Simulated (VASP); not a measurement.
A cell of Cu₃Au (L1_2) near equilibrium:

```
AuCu3
1.0
    3.77750     0.00000     0.00000
    0.00000     3.77750     0.00000
    0.00000     0.00000     3.77750
Cu Au
3 1
Direct
  0.00000   0.50000   0.50000
  0.50000   0.00000   0.50000
  0.50000   0.50000   0.00000
  0.00000   0.00000   0.00000
```

Method: PBE GGA, VASP's PBE PAW potentials (set 64) (plane waves; VASP).

```
run               ΔE (meV/atom)    σxx    σyy    σzz  largest shear component, with its sign (GPa)
----------------  -------------  -----  -----  -----  --------------------------------------------
as it is                    0.0   0.78   0.78   0.78                                          0.00
after one change            0.8  -2.22  -2.22  -1.66                                          0.00
```
Stress is in GPa, positive when the cell is compressed.

**Question.** Name the change that produced these shifts.
A. isotropic strain of -2.0 %
B. biaxial strain of -3.0 % in the yz plane
C. biaxial strain of +1.0 % in the xy plane
D. biaxial strain of -0.5 % in the yz plane

**Answer.** C, biaxial strain of +1.0 % in the xy plane

The compound is Cu3Au in the L1_2 structure.
